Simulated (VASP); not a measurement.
Method: PBE GGA with D3 dispersion (Becke-Johnson damping), VASP's PBE PAW potentials (set 64) (plane waves; VASP).

VASP input:

**POSCAR**
```
Mn3Sn
1
    5.3794555586    -0.0000000000    -0.0000000000
   -2.6897277794     4.6587451396    -0.0000000000
   -0.0000000000    -0.0000000000     4.2679349536
Mn Sn
6 2
Direct
  0.8478807398   0.6957614796   0.2500000000
  0.1521192602   0.8478807398   0.7500000000
  0.3042385204   0.1521192602   0.2500000000
  0.1521192602   0.3042385204   0.7500000000
  0.8478807398   0.1521192602   0.2500000000
  0.6957614796   0.8478807398   0.7500000000
  0.3333330000   0.6666670000   0.2500000000
  0.6666670000   0.3333330000   0.7500000000
```

INCAR:
```
LREAL = .FALSE.
IVDW = 12
LWAVE = .FALSE.
LASPH = .TRUE.
MAGMOM = 1.7 1.7 1.7 1.7 1.7 1.7 -0.1 -0.1
ALGO = Normal   ! blocked Davidson
ENCUT = 400   ! plane-wave cut-off (eV)
EDIFF = 1E-7
LCHARG = .TRUE.
PREC = Accurate
ISPIN = 2
LEFG = .TRUE.
GGA = PE
LORBIT = 11   ! lm-projected
LMAXMIX = 4   ! l cut-off of mixed one-centre charges
SYSTEM = Mn3Sn
ISIF = 2   ! forces and stress, cell fixed
NEDOS = 601   ! DOS grid
ISMEAR = -5   ! tetrahedra, Bloechl
NELM = 100
```

**KPOINTS**
```
Automatic mesh
0
Gamma
8 8 8
0 0 0
```

POTCAR, in this order: Mn_pv Sn_d (PBE.64 set). Program: vasp_std.

### Question
What will the output report for the number of irreducible k-points (NKPTS), number of bands (NBANDS), largest plane-wave count, number of space-group operations, FFT grid (NGX, NGY, NGZ)?

### Answer

| Property | Result |
|---|---|
| number of irreducible k-points (NKPTS) | 50 |
| number of bands (NBANDS) | 68 |
| largest plane-wave count | 1994 |
| number of space-group operations | 24 |
| FFT grid (NGX, NGY, NGZ) | 36 × 36 × 28 |

The structure comes from a measured Mn3Sn entry (P6_3/mmc) of the Crystallography Open Database, whose conditions weren't checked. It was relaxed first, which changed the volume by -15 %. The run shown is a collinear ferromagnet with about 1.7 μB per Mn, whereas real Mn3Sn is a noncollinear antiferromagnet with larger moments, so the shrunken cell shouldn't be taken for the real material's.
